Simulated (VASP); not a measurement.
All values below come from HSE06 screened hybrid, VASP's PBE PAW potentials (set 64) (plane waves; VASP).

Input for VASP

### KPOINTS
```
Regular mesh
0
gamma
  1 1 1
```

### POSCAR
```
Ga35N36
21.1125680
  0.2305886187  -0.3993911976   0.0000000000
  0.2305886187   0.3993911976   0.0000000000
  0.0000000000   0.0000000000   0.4999999991
Ga N
35 36
Direct
  0.2220723260   0.1111629507   0.2498155210
  0.1106572276   0.2215577851   0.9995724928
  0.2217036871   0.1102111901   0.7505259256
  0.1123646941   0.2212915958   0.5018044056
  0.2224104010   0.4445452091   0.2491473953
  0.1106280996   0.5555753978   0.9995662674
  0.2184323139   0.4423276481   0.7493219960
  0.1123427225   0.5575736814   0.5017236433
  0.2220127415   0.7774812124   0.2497530474
  0.1110590231   0.8888335468   0.0004826289
  0.2217676187   0.7776445137   0.7505441332
  0.1107527534   0.8886292255   0.4996036752
  0.5549876299   0.1108368618   0.2502162296
  0.4441185791   0.2215303073   0.9996251559
  0.5555521721   0.1108951140   0.7501052019
  0.4417705308   0.2213174673   0.5017746084
  0.5549997611   0.4445262218   0.2491462256
  0.4442772277   0.5554016009   0.9981187246
  0.5570047839   0.4423010328   0.7494660121
  0.5550982169   0.7772867527   0.2490728835
  0.4441122049   0.8890924230   0.9995466023
  0.5571572881   0.7811271788   0.7494340917
  0.4417058163   0.8868174551   0.5017009302
  0.8888180294   0.1109018897   0.2502349601
  0.7777549705   0.2221949312   0.0005922045
  0.8884988509   0.1109080032   0.7501378765
  0.7774035478   0.2220119486   0.4996016721
  0.8887112530   0.4446610056   0.2502138618
  0.7781586448   0.5556589093   0.9995670627
  0.8884488881   0.4437427940   0.7500845142
  0.7779309443   0.5576303504   0.5017943458
  0.8883548905   0.7775356049   0.2498516436
  0.7781613777   0.8890707477   0.9995610772
  0.8891389334   0.7776948050   0.7505488336
  0.7780094089   0.8870179719   0.5017870590
  0.2216278821   0.1104107481   0.4381142110
  0.1107733877   0.2216405437   0.1872718500
  0.2218853081   0.1105769872   0.9382137263
  0.1103715837   0.2208058829   0.6888925544
  0.2001679165   0.4333162556   0.4327546135
  0.1106922906   0.5557311824   0.1872136072
  0.2209016531   0.4436728401   0.9387420415
  0.1103419704   0.5557016569   0.6888484005
  0.2215806445   0.7776746978   0.4380598041
  0.1108136382   0.8887272053   0.1884958674
  0.2218777479   0.7777984249   0.9382043203
  0.1108608077   0.8884839173   0.6878853026
  0.5547467533   0.1105990952   0.4384020286
  0.4438142945   0.2216281214   0.1872689645
  0.5558070187   0.1111295060   0.9381341445
  0.4435977447   0.2208342298   0.6888920989
  0.5658700937   0.4334264451   0.4327900747
  0.4441620790   0.5554729931   0.1873467474
  0.5559228287   0.4436840622   0.9388438992
  0.4442646464   0.5553027317   0.7116030845
  0.5660397301   0.7992431819   0.4326567241
  0.4437726860   0.8888680387   0.1872340261
  0.5559993193   0.7787811437   0.9388296852
  0.4436492149   0.8890098887   0.6888394691
  0.8887153657   0.1107073573   0.4383910993
  0.7775301605   0.2221311335   0.1888058074
  0.8885829413   0.1111455796   0.9381552965
  0.7774999444   0.2218474687   0.6877456313
  0.8886536051   0.4446521058   0.4383957767
  0.7779331313   0.5558282344   0.1872527932
  0.8885287247   0.4439488570   0.9381220328
  0.7784941039   0.5557528682   0.6889085019
  0.8889216136   0.7777765680   0.4381473087
  0.7780348807   0.8889177394   0.1872427677
  0.8891609305   0.7778483080   0.9381778854
  0.7785718001   0.8890566673   0.6888599452
```

### INCAR
```
AEXX=0.25
ALGO=Normal
EDIFF=1E-5
ENCUT=400
GGA=PE
HFSCREEN=0.2
ISIF=0
ISMEAR=0
ISPIN=2
ISYM=0
LASPH=.TRUE.
LCHARG=.FALSE.
LHFCALC=.TRUE.
LMAXMIX=4
LORBIT=10
LREAL=Auto
LWAVE=.FALSE.
MAGMOM=71*0.0141
NELECT=283.0
NELM=50
NELMIN=4
NUPDOWN=1
PREC=Normal
PRECFOCK=Fast
SIGMA=0.05
SYSTEM=Ga35N36
```

POTCAR, in this order: Ga N (PBE.64 set). Program: vasp_gam. Read from the step before: WAVECAR.

The resulting files:

### OSZICAR
```
       N       E                     dE             d eps       ncg     rms          rms(c)
DAV:   1    -0.520658655778E+03   -0.52066E+03   -0.22755E+01   720   0.123E+01    0.959E+00
DAV:   2    -0.520922135230E+03   -0.26348E+00   -0.10136E+00   828   0.201E+00    0.652E+00
DAV:   3    -0.520895396390E+03    0.26739E-01   -0.12169E-01   819   0.847E-01    0.382E+00
DAV:   4    -0.520876835928E+03    0.18560E-01   -0.26944E-02   819   0.363E-01    0.219E+00
DAV:   5    -0.520870301183E+03    0.65347E-02   -0.98249E-03   837   0.214E-01    0.121E+00
DAV:   6    -0.520868186230E+03    0.21150E-02   -0.21773E-03   819   0.111E-01    0.680E-01
DAV:   7    -0.520867408588E+03    0.77764E-03   -0.67366E-04   819   0.701E-02    0.379E-01
DAV:   8    -0.520867191493E+03    0.21709E-03   -0.39118E-04   846   0.454E-02    0.208E-01
DAV:   9    -0.520867128752E+03    0.62741E-04   -0.11752E-04   810   0.235E-02    0.117E-01
DAV:  10    -0.520867110875E+03    0.17877E-04   -0.69442E-05   747   0.193E-02    0.645E-02
DAV:  11    -0.520867111449E+03   -0.57352E-06   -0.42820E-05   522   0.140E-02
   1 F= -.52086711E+03 E0= -.52086711E+03  d E =-.426866E-06  mag=     1.0000
```

**OUTCAR**
```
------------------------ aborting loop because EDIFF is reached ----------------------------------------
  volume of cell :      866.68
      direct lattice vectors                 reciprocal lattice vectors
     4.868317892 -8.432173817  0.000000000     0.102704879 -0.059296690  0.000000000
     4.868317892  8.432173817  0.000000000     0.102704879  0.059296690  0.000000000
     0.000000000  0.000000000 10.556283981     0.000000000  0.000000000  0.094730305
  FREE ENERGIE OF THE ION-ELECTRON SYSTEM (eV)
  ---------------------------------------------------
  free  energy   TOTEN  =      -520.8671114485 eV

  energy  without entropy=     -520.8671110217  energy(sigma->0) =     -520.86711124

  exchange ACFDT corr.  =         0.00000000  see jH, gK, PRB 81, 115126

 total charge

# of ion       s       p       d       tot
------------------------------------------
    1        1.007   1.382   0.372   2.761
    2        1.009   1.392   0.378   2.779
    3        1.008   1.392   0.379   2.779
    4        1.017   1.414   0.385   2.815
    5        1.009   1.397   0.378   2.784
    6        1.009   1.392   0.377   2.779
    7        1.010   1.412   0.387   2.809
    8        1.017   1.414   0.385   2.815
    9        1.007   1.382   0.372   2.761
   10        1.008   1.389   0.375   2.771
   11        1.008   1.392   0.379   2.779
   12        1.010   1.392   0.379   2.781
   13        1.005   1.375   0.370   2.750
   14        1.009   1.392   0.377   2.779
   15        1.008   1.392   0.379   2.779
   16        1.017   1.413   0.384   2.814
   17        1.009   1.396   0.378   2.783
   18        1.004   1.375   0.372   2.750
   19        1.010   1.412   0.387   2.809
   20        1.009   1.397   0.378   2.784
   21        1.009   1.393   0.378   2.779
   22        1.010   1.412   0.387   2.810
   23        1.017   1.414   0.385   2.815
   24        1.005   1.375   0.370   2.751
   25        1.007   1.384   0.374   2.764
   26        1.008   1.392   0.379   2.779
   27        1.004   1.374   0.371   2.749
   28        1.005   1.375   0.370   2.750
   29        1.009   1.392   0.377   2.779
   30        1.008   1.392   0.379   2.779
   31        1.017   1.413   0.385   2.814
   32        1.007   1.382   0.372   2.761
   33        1.009   1.393   0.378   2.779
   34        1.008   1.392   0.379   2.779
   35        1.017   1.414   0.385   2.815
   36        1.228   2.445   0.000   3.673
   37        1.231   2.436   0.000   3.667
   38        1.229   2.442   0.000   3.671
   39        1.227   2.449   0.000   3.676
   40        1.262   2.330   0.000   3.592
   41        1.231   2.436   0.000   3.667
   42        1.230   2.437   0.000   3.667
   43        1.227   2.449   0.000   3.676
   44        1.228   2.445   0.000   3.673
   45        1.230   2.438   0.000   3.668
   46        1.229   2.442   0.000   3.671
   47        1.227   2.443   0.000   3.671
   48        1.239   2.415   0.000   3.654
   49        1.231   2.436   0.000   3.667
   50        1.229   2.442   0.000   3.670
   51        1.227   2.449   0.000   3.676
   52        1.262   2.330   0.000   3.592
   53        1.230   2.433   0.000   3.662
   54        1.230   2.437   0.000   3.668
   55        1.265   2.327   0.000   3.592
   56        1.262   2.330   0.000   3.592
   57        1.231   2.436   0.000   3.667
   58        1.230   2.437   0.000   3.668
   59        1.227   2.449   0.000   3.676
   60        1.239   2.416   0.000   3.654
   61        1.230   2.435   0.000   3.666
   62        1.229   2.442   0.000   3.671
   63        1.228   2.441   0.000   3.669
   64        1.239   2.415   0.000   3.654
   65        1.231   2.436   0.000   3.667
   66        1.229   2.442   0.000   3.671
   67        1.227   2.449   0.000   3.676
   68        1.228   2.445   0.000   3.673
   69        1.231   2.436   0.000   3.667
   70        1.229   2.442   0.000   3.671
   71        1.227   2.449   0.000   3.676
--------------------------------------------------
tot         79.735 136.161  13.239 229.134

 magnetization (x)

# of ion       s       p       d       tot
------------------------------------------
    1        0.005   0.003  -0.010  -0.002
    2        0.004   0.006  -0.008   0.002
    3        0.004   0.003  -0.007  -0.000
    4       -0.005  -0.007   0.003  -0.009
    5       -0.001  -0.006  -0.001  -0.008
    6        0.004   0.006  -0.008   0.002
    7       -0.004  -0.009   0.003  -0.009
    8       -0.005  -0.007   0.003  -0.009
    9        0.005   0.003  -0.010  -0.002
   10        0.005   0.005  -0.009   0.001
   11        0.004   0.003  -0.007  -0.000
   12        0.003   0.003  -0.007  -0.001
   13        0.005   0.003  -0.011  -0.003
   14        0.004   0.006  -0.008   0.002
...
```
(Selected blocks of OUTCAR.)

The cell is charged, with a uniform compensating background. The supercell is sampled at Γ alone, which is coarse: total energies, pressure and levels can be off, energies of defects by several tenths of an eV.

The cell is a supercell with a defect, built from GaN (wurtzite): vac_Ga, charge +2. The total moment was held at 1 μB (NUPDOWN=1). The highest filled spin-down level (1.857 eV) ends slightly above the lowest empty spin-up level (1.851 eV), so a state of higher spin may lie lower, and this energy shouldn't be taken as the ground state's. The cell's shape comes from a PBE relaxation.
